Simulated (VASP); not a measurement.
# ZrGe (Fm-3m) in VASP: further runs

Runs on ZrGe. Level: PBEsol. Tasks: vibrations by perturbation theory.

Everything below comes from runs of VASP 6.6.1. Logs are shortened: lines on timing, memory, paths and dates and some standing lists are left out, and cuts for length are marked.

## 1. The cell of the first run

It takes space group Fm-3m (No. 225, cubic). Conventional cell: a = 5.192 Å, b = 5.192 Å, c = 5.192 Å, α = 90.00°, β = 90.00°, γ = 90.00°. Zr (site symmetry m-3m) has 6 Ge at 2.60 Å within 3.4 Å. Within 3.4 Å of Ge (site symmetry m-3m) lie 6 Zr at 2.60 Å.

## 2. Vibrations by perturbation theory, PBEsol

INCAR reads:

```
SYSTEM = ZrGe
ALGO = Normal
EDIFF = 1E-8
ENCUT = 520
GGA = PS
IBRION = 8
ISIF = 2
ISMEAR = -1
LASPH = .True.
LCHARG = .False.
LREAL = .False.
LWAVE = .False.
NBANDS = 20
NELM = 100
NSW = 1
PREC = Accurate
SIGMA = 0.15
```

KPOINTS reads:

```
k-points
0
Gamma
  14 14 14
  0 0 0
```

POSCAR reads:

```
ZrGe
1.0
    0.0000000000      2.5961000000      2.5961000000
    2.5961000000      0.0000000000      2.5961000000
    2.5961000000      2.5961000000      0.0000000000
Zr Ge
1 1
Direct
    0.0000000000      0.0000000000      0.0000000000
    0.5000000000      0.5000000000      0.5000000000
```

Potentials or basis: VASP PAW PBE potentials, release 64 (Zr_sv, Ge_d).

Launch:

```sh
$ cat potpaw_PBE.64/Zr_sv/POTCAR potpaw_PBE.64/Ge_d/POTCAR > POTCAR
$ mpirun -np 1 vasp_std > vasp.out
```

OUTCAR:

```text
SYSTEM = ZrGe
   EDIFF = 1E-8
   ENCUT = 520
   GGA = PS
   IBRION = 8
   ISIF = 2
   ISMEAR = -1
   LASPH = .True.
   LREAL = .False.
   NELM = 100
   NSW = 1
   PREC = Accurate

 ion  position               nearest neighbor table
   1  0.000  0.000  0.000-   2 2.60   2 2.60   2 2.60   2 2.60   2 2.60   2 2.60
   2  0.500  0.500  0.500-   1 2.60   1 2.60   1 2.60   1 2.60   1 2.60   1 2.60

  LATTYP: Found a face centered cubic cell.
 ALAT       =     5.1922000000

  Lattice vectors:

 A1 = (   0.0000000000,   2.5961000000,   2.5961000000)
 A2 = (   2.5961000000,   0.0000000000,   2.5961000000)
 A3 = (   2.5961000000,   2.5961000000,   0.0000000000)

Analysis of symmetry for initial positions (statically):
=====================================================================
 Subroutine PRICEL returns:
 Original cell was already a primitive cell.

 Routine SETGRP: Setting up the symmetry group for a
 face centered cubic supercell.

 Subroutine GETGRP returns: Found 48 space group operations
 (whereof 48 operations were pure point group operations)
 out of a pool of 48 trial point group operations.

The static configuration has the point symmetry O_h .

Analysis of symmetry for dynamics (positions and initial velocities):
=====================================================================
 Subroutine PRICEL returns:
 Original cell was already a primitive cell.

 Routine SETGRP: Setting up the symmetry group for a
 face centered cubic supercell.

 Subroutine GETGRP returns: Found 48 space group operations
 (whereof 48 operations were pure point group operations)
 out of a pool of 48 trial point group operations.

The dynamic configuration has the point symmetry O_h .

 Subroutine INISYM returns: Found 48 space group operations
 (whereof 48 operations are pure point group operations),
 and found     1 'primitive' translations

----------------------------------------------------------------------------------------

                                     Primitive cell

  volume of cell :      34.9941

  direct lattice vectors                    reciprocal lattice vectors
     0.000000000  2.596100000  2.596100000    -0.192596587  0.192596587  0.192596587
     2.596100000  0.000000000  2.596100000     0.192596587 -0.192596587  0.192596587
     2.596100000  2.596100000  0.000000000     0.192596587  0.192596587 -0.192596587

  length of vectors
     3.671439829  3.671439829  3.671439829     0.333587074  0.333587074  0.333587074

  position of ions in fractional coordinates (direct lattice)
     0.000000000  0.000000000  0.000000000
     0.500000000  0.500000000  0.500000000

  ion indices of the primitive-cell ions
   primitive index   ion index
                 1           1
                 2           2

----------------------------------------------------------------------------------------

 KPOINTS: k-points

Automatic generation of k-mesh.
 Grid dimensions read from file:
 generate k-points for:   14   14   14

 Generating k-lattice:

  Cartesian coordinates                     Fractional coordinates (reciprocal lattice)
    -0.013756899  0.013756899  0.013756899     0.071428571  0.000000000  0.000000000
     0.013756899 -0.013756899  0.013756899     0.000000000  0.071428571  0.000000000
     0.013756899  0.013756899 -0.013756899     0.000000000  0.000000000  0.071428571

[... 67 lines left out ...]
   NELECT =      26.0000    total number of electrons
   NUPDOWN=      -1.0000    fix difference up-down
   EMIN   =  10.00;   EMAX   =-10.00  energy-range for DOS
   EFERMI =   0.00;   METHOD = LEGACY
   ISMEAR =    -1;   SIGMA  =   0.15  broadening in eV -4-tet -1-fermi 0-gaus
   EFERMI_NEDOS =   21; number of points for ismear=-14 and -15
   IALGO  =     38    algorithm
   IMIX   =      4    mixing-type and parameters
     AMIX     =   0.40;   BMIX     =  1.00
     AMIX_MAG =   1.60;   BMIX_MAG =  1.00
  volume/ion in A,a.u.               =      17.50       118.08
  Fermi-wavevector in a.u.,A,eV,Ry     =   1.482750  2.801991 29.913046  2.198547
  Thomas-Fermi vector in A             =   2.596497
   LORBIT       =      0    0 simple, 1 ext, 2 COOP (PROOUT), +10 PAW based schemes
   GGA     = PS    functional components
   LHFCALC =     F    Hartree Fock is set to
   AEXX    =    0.0000 exact exchange contribution
   IVDW    =     0    specifies the selected vdW correction
   LEPSILON=     F    determine dielectric tensor
   LRPA    =     F    only Hartree local field effects (RPA)
 non-spin polarized calculation
  energy-cutoff  :      520.00
  volume of cell :       34.99
 maximum number of plane-waves:       960
   NGX = 13   NGY = 13   NGZ = 13

--------------------------------------- Ionic step        1  -------------------------------------------

 number of electron      26.0000004 magnetization

 Free energy of the ion-electron system (eV)
  ---------------------------------------------------
  ext. energy  EPLUGINS =         0.00000000
  ---------------------------------------------------
  free energy    TOTEN  =       -15.39473801 eV

  energy without entropy =      -15.35696678  energy(sigma->0) =      -15.37585240

 E-fermi :   9.6224     XC(G=0): -12.1447

 val. band max:        9.6043514281   @ k =   0.0714   0.0714   0.0000
 cond. band min:       9.6573834504   @ k =   0.2143   0.1429   0.0000
 fundamental gap:      0.0530320222
 Fermi energy:         9.6224168522

 k-point     1 :       0.0000    0.0000    0.0000
  band No.  band energies     occupation
      1     -38.8489      2.00000
      2     -16.8878      2.00000
      3     -16.8878      2.00000
      4     -16.8878      2.00000
      5     -14.2539      2.00000
      6     -14.2539      2.00000
[... 541 lines left out ...]
     19      19.1969      0.00000
     20      20.6599      0.00000

 [... further k-points ...]
[... 5 lines left out ...]
  --------------------------------------------------------------------------------------
  -------------------------------------------------------------------------------------
  Total        4.2540466      4.2540466      4.2540466      0.0000000      0.0000000      0.0000000
  in kB      194.7684380    194.7684380    194.7684380      0.0000000      0.0000000      0.0000000
  external PRESSURE =     194.7684380 kB  Pullay stress =       0.0000000 kB

 VOLUME and BASIS-vectors are now :
 -----------------------------------------------------------------------------
  energy-cutoff  :      520.00
  volume of cell :       34.99
      direct lattice vectors                 reciprocal lattice vectors
     0.000000000  2.596100000  2.596100000    -0.192596587  0.192596587  0.192596587
     2.596100000  0.000000000  2.596100000     0.192596587 -0.192596587  0.192596587
     2.596100000  2.596100000  0.000000000     0.192596587  0.192596587 -0.192596587

 POSITION                                       TOTAL-FORCE (eV/Angst)
 -----------------------------------------------------------------------------------
      0.00000      0.00000      0.00000        -0.000000     -0.000000      0.000000
      2.59610      2.59610      2.59610         0.000000      0.000000     -0.000000
 -----------------------------------------------------------------------------------
    total drift:                                0.000000      0.000000      0.000000

  FREE ENERGIE OF THE ION-ELECTRON SYSTEM (eV)
  ---------------------------------------------------
  free  energy   TOTEN  =       -15.3947380143 eV

  energy  without entropy=      -15.3569667801  energy(sigma->0) =      -15.37585240

[... ionic steps 2 to 3 ...]

--------------------------------------- Ionic step        4  -------------------------------------------

------------------------ aborting loop because EDIFF is reached ----------------------------------------

[... ionic steps 5 to 6 ...]

--------------------------------------- Ionic step        7  -------------------------------------------

 Free energy of the ion-electron system (eV)
  ---------------------------------------------------
  ---------------------------------------------------
  free energy    TOTEN  =        -0.19493518 eV

  energy without entropy =       -0.19493518

------------------------ aborting loop because EDIFF is reached ----------------------------------------

 INTERNAL STRAIN TENSOR  FOR ION    2  DIRECTION 1   (eV/Angst):
 -----------------------------------------------------------------------------
    -0.02124  0.00000 -0.00000
    -0.00000  0.00967 -0.00000
     0.00000 -0.00000  0.00967

 INTERNAL STRAIN TENSOR FOR ION    2 for displacements in x,y,z  (eV/Angst):
          X           Y           Z          XY          YZ          ZX
  --------------------------------------------------------------------------------
  x     0.00000     0.00000     0.00000     0.00000     0.00000     0.00000
  y     0.00000     0.00000     0.00000     0.00000     0.00000     0.00000
  z     0.00000     0.00000     0.00000     0.00000     0.00000     0.00000

 SECOND DERIVATIVES (NOT SYMMETRIZED)
 ------------------------------------
               1X          1Y          1Z          2X          2Y          2Z
  1X   -13.696077    0.000000    0.000000   13.696077    0.000000    0.000000
  1Y     0.000000  -13.696077    0.000000    0.000000   13.696077    0.000000
  1Z     0.000000    0.000000  -13.696077    0.000000    0.000000   13.696077
  2X    13.718145    0.000000    0.000000  -13.718145    0.000000    0.000000
  2Y     0.000000   13.718145    0.000000    0.000000  -13.718145    0.000000
  2Z     0.000000    0.000000   13.718145    0.000000    0.000000  -13.718145

 Eigenvectors and eigenvalues of the dynamical matrix
 ----------------------------------------------------

   1 f  =    9.103174 THz    57.196928 2PiTHz  303.649191 cm-1    37.647685 meV
             X         Y         Z           dx          dy          dz
      0.000000  0.000000  0.000000     0.000000    0.665429    0.000000
      2.596100  2.596100  2.596100     0.000000   -0.746461    0.000000
[... 21 lines left out ...]
   6 f/i=    0.003640 THz     0.022870 2PiTHz    0.121412 cm-1     0.015053 meV
             X         Y         Z           dx          dy          dz
      0.000000  0.000000  0.000000     0.000000    0.000000    0.746461
      2.596100  2.596100  2.596100     0.000000    0.000000    0.665429

--------------------------------------------------------------------------------------------------------

 ELASTIC MODULI CONTR FROM IONIC RELAXATION (kBar)
 Direction    XX          YY          ZZ          XY          YZ          ZX
 --------------------------------------------------------------------------------
 XX           0.0000      0.0000      0.0000      0.0000      0.0000      0.0000
 YY           0.0000      0.0000      0.0000      0.0000      0.0000      0.0000
 ZZ           0.0000      0.0000      0.0000      0.0000      0.0000      0.0000
 XY           0.0000      0.0000      0.0000      0.0000      0.0000      0.0000
 YZ           0.0000      0.0000      0.0000      0.0000      0.0000      0.0000
 ZX           0.0000      0.0000      0.0000      0.0000      0.0000      0.0000
 --------------------------------------------------------------------------------
```

Run time: 10 min. Hardware: 1 thread of AMD EPYC 9R45 (Zen 5), shared host; peak memory 0.43 GiB.

Results:

```yaml
Highest_phonon_frequency_at_Γ: 304 cm⁻¹
```

Phonon frequencies in cm⁻¹ (negative: imaginary):
```tsv
q point	frequencies
(0.000, 0.000, 0.000)	0 0 0 304 304 304
```

Caveat: the cell stands under pressure or tension, which shifts response properties; the PAW data sets were made with another functional, which shifts forces and pressure a little.

## 3. Vibrations by perturbation theory, PBEsol

This run uses another cell than the first one, of 20.94 Å³/atom.

INCAR reads:

```
SYSTEM = ZrGe
PREC = Accurate
ENCUT = 520
EDIFF = 1E-8
ISMEAR = -1
SIGMA = 0.15
LREAL = .FALSE.
LASPH = .TRUE.
NELM = 100
ALGO = Normal
ISIF = 2
LWAVE = .FALSE.
LCHARG = .FALSE.
GGA = PS
NBANDS = 20
IBRION = 8
NSW = 1
```

KPOINTS reads:

```
Automatic mesh
0
G
  14 14 14
  0 0 0
```

POSCAR reads:

```
ZrGe
1.0
    0.0000000000      2.7563000000      2.7563000000
    2.7563000000      0.0000000000      2.7563000000
    2.7563000000      2.7563000000      0.0000000000
Zr Ge
1 1
Direct
    0.0000000000      0.0000000000      0.0000000000
    0.5000000000      0.5000000000      0.5000000000
```

Potentials or basis: VASP PAW PBE potentials, release 64 (Zr_sv, Ge_d).

Launch:

```sh
$ cat potpaw_PBE.64/Zr_sv/POTCAR potpaw_PBE.64/Ge_d/POTCAR > POTCAR
$ mpirun -np 1 vasp_std > vasp.out
```

OUTCAR:

```text
SYSTEM = ZrGe
   PREC = Accurate
   ENCUT = 520
   EDIFF = 1E-8
   ISMEAR = -1
   LREAL = .FALSE.
   LASPH = .TRUE.
   NELM = 100
   ISIF = 2
   GGA = PS
   IBRION = 8
   NSW = 1

 ion  position               nearest neighbor table
   1  0.000  0.000  0.000-   2 2.76   2 2.76   2 2.76   2 2.76   2 2.76   2 2.76
   2  0.500  0.500  0.500-   1 2.76   1 2.76   1 2.76   1 2.76   1 2.76   1 2.76

  LATTYP: Found a face centered cubic cell.
 ALAT       =     5.5126000000

  Lattice vectors:

 A1 = (   0.0000000000,   2.7563000000,   2.7563000000)
 A2 = (   2.7563000000,   0.0000000000,   2.7563000000)
 A3 = (   2.7563000000,   2.7563000000,   0.0000000000)

Analysis of symmetry for initial positions (statically):
=====================================================================
 Subroutine PRICEL returns:
 Original cell was already a primitive cell.

 Routine SETGRP: Setting up the symmetry group for a
 face centered cubic supercell.

[... 779 lines left out ...]

 INTERNAL STRAIN TENSOR  FOR ION    2  DIRECTION 1   (eV/Angst):
 -----------------------------------------------------------------------------
    -0.02274 -0.00000 -0.00000
     0.00000  0.01131  0.00000
     0.00000  0.00000  0.01131

 INTERNAL STRAIN TENSOR FOR ION    2 for displacements in x,y,z  (eV/Angst):
          X           Y           Z          XY          YZ          ZX
  --------------------------------------------------------------------------------
  x     0.00000     0.00000     0.00000     0.00000     0.00000     0.00000
  y     0.00000     0.00000     0.00000     0.00000     0.00000     0.00000
  z     0.00000     0.00000     0.00000     0.00000     0.00000     0.00000

 SECOND DERIVATIVES (NOT SYMMETRIZED)
 ------------------------------------
               1X          1Y          1Z          2X          2Y          2Z
  1X    -7.948552    0.000000    0.000000    7.948552    0.000000    0.000000
  1Y     0.000000   -7.948552    0.000000    0.000000    7.948552    0.000000
  1Z     0.000000    0.000000   -7.948552    0.000000    0.000000    7.948552
  2X     7.882715    0.000000    0.000000   -7.882715    0.000000    0.000000
  2Y     0.000000    7.882715    0.000000    0.000000   -7.882715    0.000000
  2Z     0.000000    0.000000    7.882715    0.000000    0.000000   -7.882715

 Eigenvectors and eigenvalues of the dynamical matrix
 ----------------------------------------------------

   1 f  =    6.915779 THz    43.453121 2PiTHz  230.685554 cm-1    28.601351 meV
             X         Y         Z           dx          dy          dz
      0.000000  0.000000  0.000000     0.000000    0.667268    0.000000
      2.756300  2.756300  2.756300     0.000000   -0.744818    0.000000
[... 21 lines left out ...]
   6 f/i=    0.014294 THz     0.089811 2PiTHz    0.476791 cm-1     0.059115 meV
             X         Y         Z           dx          dy          dz
      0.000000  0.000000  0.000000     0.000000    0.000000    0.744818
      2.756300  2.756300  2.756300     0.000000    0.000000    0.667268

--------------------------------------------------------------------------------------------------------

 ELASTIC MODULI CONTR FROM IONIC RELAXATION (kBar)
 Direction    XX          YY          ZZ          XY          YZ          ZX
 --------------------------------------------------------------------------------
 XX           0.0000      0.0000      0.0000      0.0000      0.0000      0.0000
 YY           0.0000      0.0000      0.0000      0.0000      0.0000      0.0000
 ZZ           0.0000      0.0000      0.0000      0.0000      0.0000      0.0000
 XY           0.0000      0.0000      0.0000      0.0000      0.0000      0.0000
 YZ           0.0000      0.0000      0.0000      0.0000      0.0000      0.0000
 ZX           0.0000      0.0000      0.0000      0.0000      0.0000      0.0000
 --------------------------------------------------------------------------------
```

stdout:

```text
POSCAR found type information on POSCAR ZrGe
 POSCAR found :  2 types and       2 ions
 scaLAPACK will be used
 -----------------------------------------------------------------------------
|                                                                             |
|                                                                             |
|     You enforced a specific xc type in the INCAR file but a different       |
|     I HOPE YOU KNOW WHAT YOU ARE DOING!                                     |
|                                                                             |
 -----------------------------------------------------------------------------

 LDA part: xc-table for (Slater+PW92), standard interpolation
 POSCAR, INCAR and KPOINTS ok, starting setup
 FFT: planning ... GRIDC
 FFT: planning ... GRID_SOFT
 FFT: planning ... GRID
 WAVECAR not read
 entering main loop
 Linear response reoptimize wavefunctions to high precision
 Linear response DOF=           2
 Linear response progress:
 first order change of Fermi-energy   0.37980E-03
 force on displaced ion       1 direction 1 :  -7.949   0.000   0.000
 Linear response progress:
 first order change of Fermi-energy   0.14827E-03
 force on displaced ion       2 direction 1 :  -7.883   0.000   0.000
 Linear response finished
```

Run time: 10 min. Hardware: 1 thread of AMD EPYC 9R45 (Zen 5), shared host; peak memory 0.5 GiB.

What came out:

- Highest phonon frequency at Γ: 231 cm⁻¹

Phonon frequencies in cm⁻¹ (negative: imaginary):
```
              q point        frequencies
(0.000, 0.000, 0.000)  0 0 0 231 231 231
```

Caveat: the cell stands under pressure or tension, which shifts response properties; the PAW data sets were made with another functional, which shifts forces and pressure a little.
